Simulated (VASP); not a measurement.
Level of theory: LDA (Ceperley-Alder, Perdew-Zunger), VASP's LDA PAW potentials (set 64) (plane waves; VASP).

VASP input:

### KPOINTS
```
Regular mesh
0
G
13 13 13
0 0 0
```

File POSCAR:
```
NiAl
1.0
  2.7882494255   0.0000000000   0.0000000000
  0.0000000000   2.7882494255   0.0000000000
  0.0000000000   0.0000000000   2.7882494255
Al Ni
1 1
direct
  0.5000000000   0.5000000000   0.5000000000
  0.0000000000   0.0000000000   0.0000000000
```

**INCAR**
```
! general
SYSTEM  = NiAl
PREC    = Accurate
ENCUT   = 500   ! plane-wave cut-off (eV)
LREAL   = .FALSE.
LASPH   = .TRUE.

! electronic loop
EDIFF   = 1E-6   ! SCF stop (eV)
NELM    = 100
ALGO    = Normal
LMAXMIX = 4   ! l cut-off of mixed one-centre charges

! smearing
ISMEAR  = 1   ! Methfessel-Paxton
SIGMA   = 0.1   ! width (eV)

! ions
IBRION  = 2
NSW     = 40   ! most ionic steps
ISIF    = 3
EDIFFG  = -0.02
PSTRESS = 100   ! kbar

! output
LWAVE   = .FALSE.
LCHARG  = .FALSE.
```

POTCAR, in this order: Al Ni (LDA.64 set). Program: vasp_std.

**Question.** What does the run give for the energy per atom (σ→0), pressure, band gap (on the k-mesh)?

**Answer.** 
energy per atom (σ→0): -6.085 eV/atom
band gap (on the k-mesh): none (metal, semimetal or under 0.01 eV)
pressure: 10.16 GPa

OSZICAR:
```
...
DAV:   6    -0.149153208765E+02   -0.12588E+01   -0.51006E+01  1856   0.130E+02    0.137E+01
DAV:   7    -0.121968185497E+02    0.27185E+01   -0.14908E+01  1854   0.776E+01    0.115E+00
DAV:   8    -0.121863823481E+02    0.10436E-01   -0.28411E-01  1976   0.648E+00    0.109E+00
DAV:   9    -0.121696176026E+02    0.16765E-01   -0.53854E-02  1962   0.398E+00    0.164E-01
DAV:  10    -0.121693085047E+02    0.30910E-03   -0.76832E-04  1828   0.372E-01    0.101E-01
DAV:  11    -0.121693008772E+02    0.76275E-05   -0.62311E-05  2352   0.136E-01    0.274E-02
DAV:  12    -0.121693004108E+02    0.46640E-06   -0.18573E-06  1168   0.225E-02
   1 F= -.10816343E+02 E0= -.10816344E+02  d E =-.108163E+02
```

The compound is NiAl in the CsCl type structure. It was relaxed first under an external pressure of 10 GPa. The run is not spin-polarised, so no magnetic state was tried. The electron count is odd and the run is not spin-polarised, which forces a metal.
